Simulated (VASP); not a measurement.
Calculation: PBE GGA, VASP's PBE PAW potentials (set 64) (plane waves; VASP 6.6.1).

A VASP calculation is set up with these files.

INCAR:
```
ALGO = Fast
EDIFF = 1E-5
EDIFFG = -0.03
ENCUT = 400
GGA = PE
IBRION = 2
ISIF = 2
ISMEAR = 0
ISPIN = 2
ISYM = 0
LASPH = .TRUE.
LCHARG = .FALSE.
LMAXMIX = 4
LORBIT = 10
LREAL = Auto
LWAVE = .TRUE.
MAGMOM = 64*0.0156
NELECT = 259.0
NELM = 100
NELMIN = 4
NSW = 60
NUPDOWN = 1
PREC = Normal
SIGMA = 0.05
SYSTEM = Ga31SnAs32
```

### KPOINTS
```
Regular mesh
0
Gamma
  1 1 1
0 0 0
```

**POSCAR**
```
Ga31SnAs32
1
   11.5222104212    -0.0000000000    -0.0000000000
   -0.0000000000    11.5222104212     0.0000000000
    0.0000000000     0.0000000000    11.5222104212
Ga As Sn
31 32 1
Direct
  0.5000000000   0.0000000000   0.0000000000
  0.7500000000   0.2500000000   0.0000000000
  0.7500000000   0.0000000000   0.2500000000
  0.0000000000   0.0000000000   0.0000000000
  0.2500000000   0.2500000000   0.0000000000
  0.5000000000   0.5000000000   0.0000000000
  0.7500000000   0.7500000000   0.0000000000
  0.2500000000   0.0000000000   0.2500000000
  0.5000000000   0.2500000000   0.2500000000
  0.7500000000   0.5000000000   0.2500000000
  0.5000000000   0.0000000000   0.5000000000
  0.7500000000   0.2500000000   0.5000000000
  0.7500000000   0.0000000000   0.7500000000
  0.0000000000   0.5000000000   0.0000000000
  0.2500000000   0.7500000000   0.0000000000
  0.0000000000   0.2500000000   0.2500000000
  0.2500000000   0.5000000000   0.2500000000
  0.5000000000   0.7500000000   0.2500000000
  0.0000000000   0.0000000000   0.5000000000
  0.2500000000   0.2500000000   0.5000000000
  0.7500000000   0.7500000000   0.5000000000
  0.2500000000   0.0000000000   0.7500000000
  0.5000000000   0.2500000000   0.7500000000
  0.7500000000   0.5000000000   0.7500000000
  0.0000000000   0.7500000000   0.2500000000
  0.0000000000   0.5000000000   0.5000000000
  0.2500000000   0.7500000000   0.5000000000
  0.0000000000   0.2500000000   0.7500000000
  0.2500000000   0.5000000000   0.7500000000
  0.5000000000   0.7500000000   0.7500000000
  0.0000000000   0.7500000000   0.7500000000
  0.6250000000   0.1250000000   0.1250000000
  0.8750000000   0.3750000000   0.1250000000
  0.8750000000   0.1250000000   0.3750000000
  0.1250000000   0.1250000000   0.1250000000
  0.3750000000   0.3750000000   0.1250000000
  0.6250000000   0.6250000000   0.1250000000
  0.8750000000   0.8750000000   0.1250000000
  0.3750000000   0.1250000000   0.3750000000
  0.6254130000   0.3791350000   0.3785160000
  0.8750000000   0.6250000000   0.3750000000
  0.6250000000   0.1250000000   0.6250000000
  0.8750000000   0.3750000000   0.6250000000
  0.8750000000   0.1250000000   0.8750000000
  0.1250000000   0.6250000000   0.1250000000
  0.3750000000   0.8750000000   0.1250000000
  0.1250000000   0.3750000000   0.3750000000
  0.3759360000   0.6266890000   0.3753570000
  0.6250000000   0.8750000000   0.3750000000
  0.1250000000   0.1250000000   0.6250000000
  0.3760740000   0.3791450000   0.6264650000
  0.6228940000   0.6213760000   0.6265390000
  0.8750000000   0.8750000000   0.6250000000
  0.3750000000   0.1250000000   0.8750000000
  0.6250000000   0.3750000000   0.8750000000
  0.8750000000   0.6250000000   0.8750000000
  0.1250000000   0.8750000000   0.3750000000
  0.1250000000   0.6250000000   0.6250000000
  0.3750000000   0.8750000000   0.6250000000
  0.1250000000   0.3750000000   0.8750000000
  0.3750000000   0.6250000000   0.8750000000
  0.6250000000   0.8750000000   0.8750000000
  0.1250000000   0.8750000000   0.8750000000
  0.4995300000   0.4975620000   0.5034130000
```

POTCAR, in this order: Ga As Sn (PBE.64 set). Program: vasp_gam.

Output of the run:

File OSZICAR:
```
...
DAV:   4    -0.259738198057E+03   -0.66390E+01   -0.65498E+01   744   0.137E+01
DAV:   5    -0.259917199789E+03   -0.17900E+00   -0.17821E+00   792   0.213E+00    0.214E+01
RMM:   6    -0.254017848920E+03    0.58994E+01   -0.83692E+00   648   0.399E+00    0.126E+01
RMM:   7    -0.253181888645E+03    0.83596E+00   -0.12480E+01   648   0.475E+00    0.292E+00
RMM:   8    -0.253012304144E+03    0.16958E+00   -0.12280E+00   648   0.217E+00    0.141E+00
RMM:   9    -0.253045756692E+03   -0.33453E-01   -0.21082E-01   660   0.787E-01    0.566E-01
RMM:  10    -0.253033054582E+03    0.12702E-01   -0.85662E-02   650   0.441E-01    0.229E-01
RMM:  11    -0.253036631068E+03   -0.35765E-02   -0.19137E-02   670   0.227E-01    0.172E-01
RMM:  12    -0.253035184653E+03    0.14464E-02   -0.38451E-03   654   0.104E-01    0.350E-02
RMM:  13    -0.253035272750E+03   -0.88097E-04   -0.15657E-03   668   0.554E-02    0.355E-02
RMM:  14    -0.253035292523E+03   -0.19773E-04   -0.20207E-04   685   0.257E-02    0.252E-02
RMM:  15    -0.253035273151E+03    0.19372E-04   -0.11100E-04   658   0.158E-02    0.502E-03
RMM:  16    -0.253035275521E+03   -0.23700E-05   -0.28461E-05   443   0.748E-03
   1 F= -.25303528E+03 E0= -.25301336E+03  d E =-.253035E+03  mag=     1.0000
       N       E                     dE             d eps       ncg     rms          rms(c)
DAV:   1    -0.253443548370E+03   -0.40828E+00   -0.17477E+01   688   0.654E+00    0.162E+00
RMM:   2    -0.253547809259E+03   -0.10426E+00   -0.12502E+00   649   0.152E+00    0.499E-01
RMM:   3    -0.253565525407E+03   -0.17716E-01   -0.21499E-01   668   0.645E-01    0.418E-01
RMM:   4    -0.253566211152E+03   -0.68575E-03   -0.27043E-02   690   0.250E-01    0.300E-01
RMM:   5    -0.253565531181E+03    0.67997E-03   -0.74962E-03   657   0.135E-01    0.933E-02
RMM:   6    -0.253565671403E+03   -0.14022E-03   -0.12935E-03   682   0.590E-02    0.343E-02
RMM:   7    -0.253565652867E+03    0.18536E-04   -0.33433E-04   659   0.264E-02    0.190E-02
RMM:   8    -0.253565662774E+03   -0.99075E-05   -0.12579E-04   581   0.156E-02    0.846E-03
RMM:   9    -0.253565660522E+03    0.22520E-05   -0.22752E-05   430   0.745E-03
   2 F= -.25356566E+03 E0= -.25355326E+03  d E =-.530385E+00  mag=     1.0000
       N       E                     dE             d eps       ncg     rms          rms(c)
DAV:   1    -0.253545709330E+03    0.19953E-01   -0.17715E+01   654   0.660E+00    0.151E+00
RMM:   2    -0.253647878468E+03   -0.10217E+00   -0.12361E+00   649   0.157E+00    0.442E-01
RMM:   3    -0.253665978348E+03   -0.18100E-01   -0.19878E-01   670   0.655E-01    0.390E-01
RMM:   4    -0.253667332013E+03   -0.13537E-02   -0.32205E-02   697   0.264E-01    0.281E-01
RMM:   5    -0.253666836788E+03    0.49523E-03   -0.61933E-03   655   0.126E-01    0.759E-02
RMM:   6    -0.253666948674E+03   -0.11189E-03   -0.12042E-03   694   0.568E-02    0.337E-02
RMM:   7    -0.253666920374E+03    0.28300E-04   -0.33001E-04   647   0.262E-02    0.189E-02
RMM:   8    -0.253666930371E+03   -0.99966E-05   -0.11926E-04   586   0.146E-02    0.922E-03
RMM:   9    -0.253666928449E+03    0.19223E-05   -0.23006E-05   428   0.736E-03
   3 F= -.25366693E+03 E0= -.25366599E+03  d E =-.631653E+00  mag=     1.0000
       N       E                     dE             d eps       ncg     rms          rms(c)
DAV:   1    -0.253670976192E+03   -0.40458E-02   -0.81553E-01   688   0.146E+00    0.292E-01
RMM:   2    -0.253675330337E+03   -0.43541E-02   -0.52489E-02   649   0.319E-01    0.893E-02
RMM:   3    -0.253676152572E+03   -0.82223E-03   -0.86554E-03   680   0.133E-01    0.581E-02
RMM:   4    -0.253676169390E+03   -0.16818E-04   -0.11838E-03   669   0.538E-02    0.317E-02
RMM:   5    -0.253676181622E+03   -0.12232E-04   -0.29401E-04   622   0.268E-02    0.114E-02
RMM:   6    -0.253676185600E+03   -0.39784E-05   -0.51859E-05   461   0.109E-02
   4 F= -.25367619E+03 E0= -.25367415E+03  d E =-.640910E+00  mag=     1.0000
       N       E                     dE             d eps       ncg     rms          rms(c)
DAV:   1    -0.253741787989E+03   -0.65606E-01   -0.29661E+00   680   0.276E+00    0.560E-01
RMM:   2    -0.253757390599E+03   -0.15603E-01   -0.20007E-01   648   0.674E-01    0.203E-01
RMM:   3    -0.253760133197E+03   -0.27426E-02   -0.32172E-02   701   0.276E-01    0.161E-01
RMM:   4    -0.253760120832E+03    0.12364E-04   -0.38336E-03   671   0.103E-01    0.985E-02
RMM:   5    -0.253760149386E+03   -0.28553E-04   -0.11703E-03   655   0.567E-02    0.302E-02
RMM:   6    -0.253760147088E+03    0.22978E-05   -0.21019E-04   658   0.248E-02    0.192E-02
RMM:   7    -0.253760147950E+03   -0.86233E-06   -0.15965E-04   597   0.165E-02    0.979E-03
RMM:   8    -0.253760145780E+03    0.21708E-05   -0.21173E-05   434   0.766E-03
   5 F= -.25376015E+03 E0= -.25375924E+03  d E =-.839602E-01  mag=     1.0000
       N       E                     dE             d eps       ncg     rms          rms(c)
DAV:   1    -0.253762781850E+03   -0.26339E-02   -0.23870E-01   712   0.808E-01    0.152E-01
RMM:   2    -0.253764056720E+03   -0.12749E-02   -0.16401E-02   651   0.190E-01    0.553E-02
RMM:   3    -0.253764304460E+03   -0.24774E-03   -0.27486E-03   709   0.784E-02    0.381E-02
RMM:   4    -0.253764301537E+03    0.29231E-05   -0.32133E-04   656   0.297E-02    0.208E-02
RMM:   5    -0.253764306293E+03   -0.47560E-05   -0.10094E-04   585   0.164E-02    0.812E-03
RMM:   6    -0.253764306552E+03   -0.25933E-06   -0.20541E-05   418   0.723E-03
   6 F= -.25376431E+03 E0= -.25376360E+03  d E =-.881210E-01  mag=     1.0000
       N       E                     dE             d eps       ncg     rms          rms(c)
DAV:   1    -0.253776637989E+03   -0.12332E-01   -0.35976E-01   688   0.112E+00    0.223E-01
RMM:   2    -0.253778678529E+03   -0.20405E-02   -0.25583E-02   648   0.291E-01    0.754E-02
RMM:   3    -0.253779047334E+03   -0.36881E-03   -0.40959E-03   689   0.117E-01    0.470E-02
RMM:   4    -0.253779035363E+03    0.11971E-04   -0.51524E-04   656   0.448E-02    0.186E-02
RMM:   5    -0.253779047682E+03   -0.12319E-04   -0.13252E-04   666   0.215E-02    0.885E-03
RMM:   6    -0.253779048471E+03   -0.78963E-06   -0.26280E-05   429   0.940E-03
   7 F= -.25377905E+03 E0= -.25377803E+03  d E =-.147419E-01  mag=     1.0000
       N       E                     dE             d eps       ncg     rms          rms(c)
DAV:   1    -0.253781376937E+03   -0.23293E-02   -0.15047E-01   704   0.724E-01    0.145E-01
RMM:   2    -0.253782244854E+03   -0.86792E-03   -0.10838E-02   648   0.190E-01    0.488E-02
RMM:   3    -0.253782400115E+03   -0.15526E-03   -0.17373E-03   688   0.765E-02    0.304E-02
RMM:   4    -0.253782395784E+03    0.43306E-05   -0.22129E-04   655   0.293E-02    0.122E-02
RMM:   5    -0.253782401160E+03   -0.53758E-05   -0.57146E-05   534   0.140E-02
   8 F= -.25378240E+03 E0= -.25378114E+03  d E =-.180946E-01  mag=     1.0000
       N       E                     dE             d eps       ncg     rms          rms(c)
DAV:   1    -0.253782468715E+03   -0.72931E-04   -0.70886E-03   768   0.158E-01    0.321E-02
RMM:   2    -0.253782513187E+03   -0.44471E-04   -0.54350E-04   648   0.423E-02    0.119E-02
RMM:   3    -0.253782522599E+03   -0.94119E-05   -0.93278E-05   580   0.175E-02    0.775E-03
RMM:   4    -0.253782522719E+03   -0.11990E-06   -0.11251E-05   393   0.668E-03
   9 F= -.25378252E+03 E0= -.25378120E+03  d E =-.182162E-01  mag=     1.0000
       N       E                     dE             d eps       ncg     rms          rms(c)
DAV:   1    -0.253783812447E+03   -0.12898E-02   -0.72400E-02   688   0.502E-01    0.100E-01
RMM:   2    -0.253784225397E+03   -0.41295E-03   -0.52990E-03   648   0.131E-01    0.320E-02
RMM:   3    -0.253784300170E+03   -0.74773E-04   -0.85973E-04   693   0.528E-02    0.199E-02
RMM:   4    -0.253784299788E+03    0.38203E-06   -0.10912E-04   653   0.202E-02    0.868E-03
RMM:   5    -0.253784301815E+03   -0.20266E-05   -0.26989E-05   435   0.975E-03
  10 F= -.25378430E+03 E0= -.25378291E+03  d E =-.177910E-02  mag=     1.0000
```

**OUTCAR**
```
------------------------ aborting loop because EDIFF is reached ----------------------------------------
  FORCE on cell =-STRESS in cart. coord.  units (eV):
  Direction    XX          YY          ZZ          XY          YZ          ZX
  --------------------------------------------------------------------------------------
  Total       38.5742314     38.5789852     38.5782173     -0.0319685     -0.0431514     -0.0195266
  in kB       40.4017761     40.4067551     40.4059508     -0.0334831     -0.0451958     -0.0204517
  external PRESSURE =      40.4048273 kB  Pullay stress =       0.0000000 kB
  volume of cell :     1529.70
      direct lattice vectors                 reciprocal lattice vectors
    11.522210421  0.000000000  0.000000000     0.086788903  0.000000000  0.000000000
     0.000000000 11.522210421  0.000000000     0.000000000  0.086788903  0.000000000
     0.000000000  0.000000000 11.522210421     0.000000000  0.000000000  0.086788903
  FREE ENERGIE OF THE ION-ELECTRON SYSTEM (eV)
  ---------------------------------------------------
  free  energy   TOTEN  =      -253.7843018145 eV

  energy  without entropy=     -253.7815178399  energy(sigma->0) =     -253.78290983

 total charge

# of ion       s       p       d       tot
------------------------------------------
    1        1.115   1.132   0.124   2.371
    2        1.084   1.142   0.127   2.353
    3        1.084   1.141   0.127   2.353
    4        1.104   1.129   0.125   2.357
    5        1.084   1.141   0.127   2.352
    6        1.106   1.129   0.125   2.360
    7        1.084   1.142   0.127   2.353
    8        1.084   1.141   0.127   2.353
    9        1.086   1.149   0.129   2.364
   10        1.086   1.151   0.130   2.367
   11        1.106   1.129   0.125   2.360
   12        1.086   1.151   0.130   2.367
   13        1.084   1.141   0.127   2.353
   14        1.115   1.133   0.124   2.372
   15        1.084   1.142   0.127   2.353
   16        1.084   1.141   0.127   2.353
   17        1.086   1.150   0.130   2.366
   18        1.086   1.151   0.130   2.367
   19        1.115   1.132   0.124   2.371
   20        1.086   1.149   0.129   2.365
   21        1.086   1.149   0.129   2.364
   22        1.084   1.142   0.127   2.353
   23        1.086   1.151   0.130   2.367
   24        1.086   1.151   0.130   2.367
   25        1.084   1.142   0.127   2.353
   26        1.106   1.129   0.125   2.360
   27        1.086   1.151   0.130   2.367
   28        1.084   1.142   0.127   2.353
   29        1.086   1.152   0.130   2.369
   30        1.086   1.151   0.130   2.367
   31        1.084   1.142   0.127   2.353
   32        1.220   1.592   0.025   2.837
   33        1.220   1.592   0.025   2.837
   34        1.220   1.592   0.025   2.837
   35        1.220   1.588   0.024   2.833
   36        1.220   1.591   0.024   2.835
   37        1.220   1.591   0.024   2.835
   38        1.220   1.589   0.024   2.833
   39        1.220   1.590   0.024   2.835
   40        1.230   1.575   0.025   2.830
   41        1.220   1.591   0.024   2.835
   42        1.220   1.590   0.024   2.835
   43        1.220   1.591   0.024   2.835
   44        1.220   1.589   0.024   2.833
   45        1.220   1.592   0.025   2.837
   46        1.220   1.592   0.025   2.837
   47        1.220   1.590   0.024   2.835
   48        1.230   1.575   0.025   2.830
   49        1.220   1.590   0.024   2.835
   50        1.220   1.592   0.025   2.837
   51        1.231   1.575   0.025   2.831
   52        1.230   1.575   0.025   2.830
   53        1.220   1.592   0.025   2.838
   54        1.220   1.592   0.025   2.837
   55        1.220   1.591   0.024   2.835
   56        1.220   1.592   0.025   2.837
   57        1.220   1.592   0.025   2.837
   58        1.220   1.591   0.024   2.835
   59        1.220   1.591   0.024   2.835
   60        1.220   1.592   0.025   2.837
   61        1.220   1.591   0.024   2.835
   62        1.220   1.592   0.025   2.837
   63        1.220   1.589   0.024   2.833
   64        1.429   1.627   0.163   3.219
--------------------------------------------------
tot         74.328  87.893   4.900 167.121

 magnetization (x)

# of ion       s       p       d       tot
------------------------------------------
    1        0.034   0.002  -0.000   0.035
    2        0.000   0.002   0.001   0.003
    3        0.000   0.002   0.001   0.003
    4        0.028   0.002  -0.000   0.030
    5        0.000   0.002   0.001   0.003
    6        0.030   0.002  -0.000   0.032
    7        0.000   0.002   0.001   0.003
    8        0.000   0.002   0.001   0.003
    9       -0.000   0.003   0.001   0.004
   10       -0.000   0.003   0.001   0.004
   11        0.030   0.002  -0.000   0.032
   12       -0.000   0.003   0.001   0.004
   13        0.000   0.002   0.001   0.003
   14        0.034   0.002  -0.000   0.036
   15        0.000   0.002   0.001   0.003
   16        0.000   0.002   0.001   0.003
   17       -0.000   0.003   0.001   0.004
...
```
(Selected blocks of OUTCAR.)

CONTCAR:
```
Ga31SnAs32
   1.00000000000000
    11.5222104212000005    0.0000000000000000    0.0000000000000000
     0.0000000000000000   11.5222104212000005    0.0000000000000000
     0.0000000000000000    0.0000000000000000   11.5222104212000005
  Ga              As              Sn
    31    32     1
Direct
     0.4999896487768739    0.0001140848025252    0.0001668804231368
     0.7502900750044997    0.2495496193349997    0.0006377297608831
     0.7503138901955088    0.0004318145332922    0.2497706491352564
     0.9999792504325191    0.9999874732675563    0.9999769567463237
     0.2498538301886114    0.2497499750106043    0.9997428797475738
     0.4999479204449075    0.4999089447439032    0.0001430752664895
     0.7503070993221431    0.7503137713294803    0.9995228799837725
     0.2498257386163214    0.9998103134354992    0.2498342606769207
     0.4987055714867698    0.2476801334939682    0.2476772554326273
     0.7530029867908624    0.5021408093456596    0.2471898169912103
     0.4999657464172970    0.0000630931006187    0.4999451044796686
     0.7528558651123389    0.2472657978665898    0.5018724634692906
     0.7502876161619711    0.9996086295177433    0.7502704490545061
     0.9999294554755818    0.4999816189482483    0.0002179717574972
     0.2496006743921575    0.7503849931743595    0.0006478277164627
     0.9996618835619324    0.2497743466618468    0.2497801182211425
     0.2473443027117211    0.4983968941560876    0.2472740702182185
     0.5019911596415191    0.7529645727654644    0.2471628576694188
     0.9998762316916784    0.9999685594838191    0.5000317934444174
     0.2472482929927567    0.2473260116105812    0.4985385867374024
     0.7525421527809605    0.7525127021896818    0.4986187370031408
     0.2496967852652747    0.0004596139427223    0.7503116083421629
     0.5018139855672616    0.2470916655105301    0.7530433865236820
     0.7530756304259008    0.4978757094974153    0.7532127478835852
     0.0004615853799378    0.7503648464120448    0.2497658344924775
     0.0000324796863418    0.4999533029028454    0.4999291434364466
     0.2472064512784029    0.7529375392374933    0.5017715373460578
     0.0005316136405983    0.2496326541714730    0.7503125466434346
     0.2465932381981188    0.5023898255863120    0.7534465406104247
     0.4981319042666992    0.7529753913698382    0.7530623866013129
     0.9994595404723479    0.7504306189815004    0.7502640382210605
     0.6253304627426006    0.1248085835162979    0.1250035620265717
     0.8752070526915500    0.3746238477432169    0.1249064633681679
     0.8752501265806264    0.1248140246197932    0.3746293579753265
     0.1250788590444316    0.1250762303603316    0.1250814015848402
     0.3749049431361981    0.3748210660284094    0.1248017328529702
     0.6251906755243117    0.6252532390091036    0.1245578896241628
     0.8749347985540692    0.8749337115962523    0.1250699147541107
     0.3749133429471266    0.1248690931144103    0.3748914567639002
     0.6334179869804230    0.3676533902354832    0.3674571093129225
     0.8754705808301938    0.6253537641359631    0.3749077670532536
     0.6251479820515297    0.1246583702287407    0.6251646830328383
     0.8755511515368010    0.3747678495892028    0.6252543746545194
     0.8749476215683363    0.1250547727308685    0.8749462160479978
     0.1247484437838259    0.6253677347052465    0.1248847054826247
     0.3746041093203930    0.8753397356921571    0.1248779409457225
     0.1247362278315266    0.3748590707417073    0.3748313032871521
     0.3671194104946691    0.6333791607132252    0.3670607372095168
     0.6252680860843636    0.8753785537907824    0.3749190927984246
     0.1247353934637966    0.1246667171476347    0.6253913609444351
     0.3661508686824851    0.3669577123664479    0.6344117138787225
     0.6329916024545800    0.6327769779616329    0.6339440177120456
     0.8751245333936574    0.8752278765894093    0.6253774534408225
     0.3745846652718648    0.1247065930675139    0.8753511555907468
     0.6252407927601235    0.3746761312603481    0.8756374202325682
     0.8753696782785997    0.6254246127225004    0.8753557571257397
     0.1247929592403399    0.8753722721348389    0.3746233822474684
     0.1244763755995555    0.6253682419675642    0.6251015301457331
     0.3748196833251770    0.8754514655279478    0.6252130621813693
     0.1246647181054134    0.3746002148753643    0.8754859176178799
     0.3747523304461273    0.6253840963957050    0.8757061911899072
     0.6254094543685652    0.8754024204637729    0.8753701103076404
     0.1250565527564216    0.8749507652654140    0.8749503838948097
     0.4993329237705117    0.4998833773180092    0.5009827006790892
```

The cell is charged, with a uniform compensating background. The total energy and pressure are uncorrected for this: they depend on the cell size and on the zero of the potential, so the 40 kB is no real pressure of the material. The supercell is sampled at Γ alone, which is coarse: total energies, pressure and levels can be off, energies of defects by several tenths of an eV.

The cell is a supercell with a defect, built from GaAs (zinc blende): Sn_Ga, charge -2. The unpaired electron is spread over the cell, with small moments on Sn (0.066 μB) and on several Ga atoms far from it (0.030 to 0.036 μB each), as in a conduction-band state, so this is not a charge state with all its extra electrons bound at the defect.
